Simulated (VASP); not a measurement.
Calculation: PBE GGA with D3 dispersion (zero damping), VASP's PBE PAW potentials (set 64) (plane waves; VASP).

Input for VASP

INCAR:
```
SYSTEM = Sn
PREC = Accurate; ENCUT = 520; LREAL = .FALSE.
LASPH = .TRUE.
EDIFF = 1E-7; NELM = 100; ALGO = Normal
LMAXMIX = 4
ISMEAR = 1; SIGMA = 0.1
GGA = PE; IVDW = 11
ISIF = 2
LWAVE = .FALSE.; LCHARG = .FALSE.
```

### POSCAR
```
Sn
6.6793110
  0.0000000000   0.5000000312   0.5000000312
  0.5000000312   0.0000000000   0.5000000312
  0.5000000312   0.5000000312   0.0000000000
Sn
2
direct
  0.0000000000   0.0000000000   0.0000000000
  0.2500000000   0.2500000000   0.2500000000
```

KPOINTS:
```
kpoints
0
G
 10 10 10
```

POTCAR, in this order: Sn_d (PBE.64 set). Program: vasp_std.

Unless said otherwise, spin-orbit coupling is left out, though it shifts the bands of the heavy elements here.

Question: Predict the energy per atom (σ→0), dispersion energy, pressure, band gap (on the k-mesh).

Answer: 
```
Item                                                        Result
------------------------  ----------------------------------------
energy per atom (σ→0)                               -4.020 eV/atom
dispersion energy                                        -0.350 eV
band gap (on the k-mesh)  none (metal, semimetal or under 0.01 eV)
pressure                                                 -1.06 GPa
```

**OSZICAR**
```
...
DAV:   7    -0.768748833886E+01    0.14109E-01   -0.41934E-02  1832   0.240E+00    0.162E-01
DAV:   8    -0.768907568217E+01   -0.15873E-02   -0.49535E-03  1808   0.921E-01    0.575E-02
DAV:   9    -0.768952513854E+01   -0.44946E-03   -0.66950E-04  2094   0.163E-01    0.153E-02
DAV:  10    -0.768953797194E+01   -0.12833E-04   -0.33294E-05  2006   0.577E-02    0.574E-03
DAV:  11    -0.768954293978E+01   -0.49678E-05   -0.87872E-06  1754   0.174E-02    0.160E-03
DAV:  12    -0.768954312502E+01   -0.18525E-06   -0.15759E-07  1458   0.321E-03    0.535E-04
DAV:  13    -0.768954309512E+01    0.29898E-07   -0.49015E-08  1310   0.175E-03
   1 F= -.80400195E+01 E0= -.80398229E+01  d E =-.589886E-03
```

The compound is Sn in the diamond structure, grey tin, stable below 13 °C. This cell is one point of a volume scan, at 1.03 of the reference volume.
